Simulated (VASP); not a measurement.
VASP ran on this input.

File KPOINTS:
```
Automatic mesh
0
Gamma
6 6 6
0 0 0
```

**INCAR**
```
SYSTEM = Li2Se
PREC = Accurate
ENCUT = 520
EDIFF = 1E-6
NELM = 100
ALGO = Normal
LREAL = .FALSE.
LASPH = .TRUE.
ISMEAR = 0
SIGMA = 0.05
GGA = PE
LMAXMIX = 4
LWAVE = .FALSE.
LCHARG = .FALSE.
ISIF = 2
IBRION = 0
NSW = 3
TEBEG = 300
```

**POSCAR**
```
Li2Se
1
    0.0000000000     3.0000000000     3.0000000000
    3.0000000000     0.0000000000     3.0000000000
    3.0000000000     3.0000000000     0.0000000000
Li Se
2 1
Direct
  0.2500000000   0.2500000000   0.2500000000
  0.7500000000   0.7500000000   0.7500000000
  0.0000000000   0.0000000000   0.0000000000
```

POTCAR, in this order: Li_sv Se (PBE.64 set). Program: vasp_std.

Output of the run:

### standard output
```
 POSCAR found type information on POSCAR LiSe
 POSCAR found :  2 types and       3 ions
 Reading from existing POTCAR

 -----------------------------------------------------------------------------
|                                                                             |
|     EEEEEEE  RRRRRR   RRRRRR   OOOOOOO  RRRRRR      ###     ###     ###     |
|     E        R     R  R     R  O     O  R     R     ###     ###     ###     |
|     E        R     R  R     R  O     O  R     R     ###     ###     ###     |
|     EEEEE    RRRRRR   RRRRRR   O     O  RRRRRR       #       #       #      |
|     E        R   R    R   R    O     O  R   R                               |
|     E        R    R   R    R   O     O  R    R      ###     ###     ###     |
|     EEEEEEE  R     R  R     R  OOOOOOO  R     R     ###     ###     ###     |
|                                                                             |
|     Fatal error! IBRION=0, but no entry for POTIM on file INCAR. MUST       |
|     be specified!                                                           |
|                                                                             |
|       ---->  I REFUSE TO CONTINUE WITH THIS SICK JOB ... BYE!!! <----       |
|                                                                             |
 -----------------------------------------------------------------------------
```

From input and log, find the fault in this run and mend it.

The cause: molecular dynamics (IBRION = 0) was asked for without POTIM. VASP stops with an error: Fatal error! IBRION=0, but no entry for POTIM on file INCAR. MUST be specified! ----> I REFUSE TO CONTINUE WITH THIS SICK JOB ... BYE!!! <---- To mend it, set POTIM to the time step in fs (1 to 2 fs suits most solids). The plain static run on this cell (PBE GGA, plane waves, VASP's PBE PAW potentials (set 64)) converges, and its OSZICAR ends with
```
   1 F= -.11132511E+02 E0= -.11132511E+02  d E =-.641563E-11
```

The compound is Li2Se in the antifluorite structure. The cell was not relaxed at this level.
